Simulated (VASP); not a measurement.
```yaml
crystal:
  lattice:
    - [1.78400, -3.06549, 0.00000]
    - [1.78400, 3.06549, 0.00000]
    - [0.00000, 0.00000, 5.83123]
  atoms:
    - { symbol: Gd, position: [0.33333, 0.66667, 0.25000] }
    - { symbol: Gd, position: [0.69204, 0.35870, 0.75000] }
```

The base run (VASP): PBE GGA, plane waves, VASP's PBE PAW potentials (set 64). Run with 400 eV cut-off, 11×11×6 Γ-centred mesh, first-order Methfessel-Paxton smearing of 0.10 eV, potentials Gd_3.

The 4f electrons are frozen in the core of the lanthanide potential, so the 4f levels and their magnetism are missing. The runs are not spin-polarised, whereas real Gd is a ferromagnetic metal.

One setting is varied; ΔE counts from the base run. The base run took about 50 core-seconds. Costs are core time on shared hosts, one run each; read them as rough ratios.

Pressures at a finite cut-off, here 400 eV, hold a Pulay part, which wasn't tested here.

```csv
setting,cost over the base run,electronic steps,ΔE (meV/atom),pressure (GPa)
KPOINTS 5×5×3 Monkhorst-Pack mesh,about 1/7,12,31.7,0.84
KPOINTS 7×7×4 Monkhorst-Pack mesh,about 1/4,12,-8.2,0.90
KPOINTS 8×8×4 Monkhorst-Pack mesh,about 1/3,12,-4.4,0.95
base run,reference,12,0.0,1.11
KPOINTS 12×12×7 Monkhorst-Pack mesh,?,12,?,?
```

**Question.** What belongs in the gaps?

**Answer.** 
- KPOINTS 12×12×7 Monkhorst-Pack mesh, cost over the base run: within a factor of 2
- KPOINTS 12×12×7 Monkhorst-Pack mesh, ΔE (meV/atom): 1.5
- KPOINTS 12×12×7 Monkhorst-Pack mesh, pressure (GPa): 1.07

Left out are runs that failed, have no time on record or changed the cell.

The compound is Gd in the hcp structure. The cell was not relaxed at this level, it is distorted from the ideal structure.
